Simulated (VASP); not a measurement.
**GaBPN (an interface model): electrostatic potential with PBE**

GaBPN (an interface model):

```xyz
32
Lattice="3.1869 0.0000 0.0000 0.0000 4.5070 0.0000 0.0000 0.0000 25.8234" Properties=species:S:1:pos:R:3 pbc="T T T"
B     0.0000    0.2127   25.7439
B     1.5935    2.4620    1.7120
B     0.0000    0.2041    3.2502
B     1.5935    2.4587    4.9023
B     0.0000    0.2051    6.4751
B     1.5935    2.4574    8.1271
B     0.0000    0.2083    9.6652
B     1.5935    2.4662   11.4563
P     0.0000    1.3337    1.6218
P     1.5935    3.5927    0.1381
P     0.0000    1.3285    4.8676
P     1.5935    3.5824    3.3009
P     0.0000    1.3288    8.0764
P     1.5935    3.5820    6.5100
P     0.0000    1.3392   11.2389
P     1.5935    3.5872    9.7555
Ga    0.0000    4.3299   12.9723
Ga    1.5935    2.0456   14.5240
Ga    0.0000    4.2989   16.1941
Ga    1.5935    2.0467   17.7789
Ga    0.0000    4.3002   19.4203
Ga    1.5935    2.0453   21.0053
Ga    0.0000    4.2990   22.6756
Ga    1.5935    2.0763   24.2276
N     0.0000    0.9133   14.5950
N     1.5935    3.1744   12.8673
N     0.0000    0.9109   17.8054
N     1.5935    3.1624   16.1523
N     0.0000    0.9087   21.0471
N     1.5935    3.1643   19.3939
N     0.0000    0.9207   24.3328
N     1.5935    3.1665   22.6047
```

```yaml
Program: VASP 6.6.1
Task: electrostatic potential
Functional: PBE
Potentials_or_basis: VASP PAW PBE potentials, release 64 (B, P, Ga_d, N)
Cutoff: 520 eV
k_mesh: 7 × 5 × 1
Occupations: gaussian, width 0.05 eV
Spin: no spin polarisation
Further_INCAR_settings: ALGO = Fast; EDIFF = 1e-07
```

```yaml
Pressure: 3.1 GPa
Largest_force: 0.018 eV/Å
Band_gap_on_the_k_mesh: 0.69 eV, direct
```

Forces on the atoms (eV/Å):
```
B    0.000 -0.007 -0.008
B    0.000 -0.011 -0.002
B    0.000 -0.005 -0.013
B    0.000  0.005 -0.005
B    0.000  0.005  0.005
B    0.000 -0.004  0.014
B    0.000 -0.008  0.003
B    0.000 -0.007  0.009
P    0.000  0.003 -0.009
P    0.000  0.004 -0.008
P    0.000  0.015 -0.001
P    0.000  0.008 -0.012
P    0.000  0.009  0.012
P    0.000  0.013 -0.002
P    0.000  0.006  0.004
P    0.000  0.000  0.006
Ga   0.000 -0.017  0.004
Ga   0.000  0.001  0.003
Ga   0.000 -0.004 -0.011
Ga   0.000 -0.004 -0.016
Ga   0.000 -0.005  0.016
Ga   0.000 -0.002  0.011
Ga   0.000  0.003 -0.002
Ga   0.000 -0.016 -0.001
N    0.000 -0.003  0.003
N    0.000  0.008  0.004
N    0.000  0.003  0.000
N    0.000  0.001  0.000
N    0.000  0.002  0.002
N    0.000  0.003  0.003
N    0.000  0.007 -0.006
N    0.000 -0.003 -0.004
```

Stress tensor (GPa, compression positive):
```
4.78 0.00 0.00
0.00 4.40 0.00
0.00 0.00 0.12
```

Levels at points of the mesh, in eV from the valence-band top:
```csv
k point,band 100,band 101,band 102,band 103,band 104,band 105,band 106,band 107,band 108,band 109
"(0.00, 0.00, 0.00)",-0.49,-0.42,-0.14,-0.12,0.00,0.69,1.56,1.57,1.86,1.88
```

Wall time 4.2 min on 8 MPI ranks on Intel(R) Xeon(R) Platinum 8488C (Sapphire Rapids), on a shared host, peak memory 0.69 GiB a rank.

A hybrid or GW would open this gap; PBE tends to underestimate it.
